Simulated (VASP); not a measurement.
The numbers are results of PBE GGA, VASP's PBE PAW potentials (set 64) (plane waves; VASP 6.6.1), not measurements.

VASP ran on this input.

KPOINTS:
```
Automatic mesh
0
Gamma
12 12 12
0 0 0
```

**POSCAR**
```
HgSe
1
    0.0000000000     3.1675400000     3.1675400000
    3.1675400000     0.0000000000     3.1675400000
    3.1675400000     3.1675400000     0.0000000000
Hg Se
1 1
Direct
  0.0000000000   0.0000000000   0.0000000000
  0.7500000000   0.7500000000   0.7500000000
```

### INCAR
```
SYSTEM = HgSe
PREC = Accurate
ENCUT = 300
EDIFF = 1E-6
NELM = 100
ALGO = Normal
LREAL = .FALSE.
LASPH = .TRUE.
ISMEAR = 0
SIGMA = 0.136
GGA = PE
LMAXMIX = 6
LWAVE = .FALSE.
LCHARG = .FALSE.
ISIF = 2
```

POTCAR, in this order: Hg Se (PBE.64 set). Program: vasp_std.

Unless said otherwise, spin-orbit coupling is left out, though it shifts the bands of the heavy elements here.

Problem. Predict the energy per atom (σ→0), pressure, band gap (on the k-mesh).

Solution. 
```yaml
energy per atom (σ→0): -2.040 eV/atom
band gap (on the k-mesh): none (metal, semimetal or under 0.01 eV)
pressure: -1.51 GPa
```

**OSZICAR**
```
...
DAV:   7    -0.408091158785E+01    0.88700E-02   -0.10947E-01  2027   0.263E+00    0.248E+00
DAV:   8    -0.407991341213E+01    0.99818E-03   -0.12121E-02  1992   0.150E+00    0.178E-01
DAV:   9    -0.407978418442E+01    0.12923E-03   -0.17506E-03  2227   0.613E-01    0.629E-02
DAV:  10    -0.407979484716E+01   -0.10663E-04   -0.17251E-04  1952   0.177E-01    0.337E-02
DAV:  11    -0.407981270380E+01   -0.17857E-04   -0.54094E-05  1947   0.817E-02    0.150E-02
DAV:  12    -0.407980983740E+01    0.28664E-05   -0.12334E-05  1992   0.506E-02    0.500E-03
DAV:  13    -0.407981002692E+01   -0.18952E-06   -0.13025E-06  1406   0.785E-03
   1 F= -.40798100E+01 E0= -.40796370E+01  d E =-.346020E-03
```

The structure comes from a computed database's HgSe entry; how it stands against other phases isn't given here. The cell was not relaxed at this level.
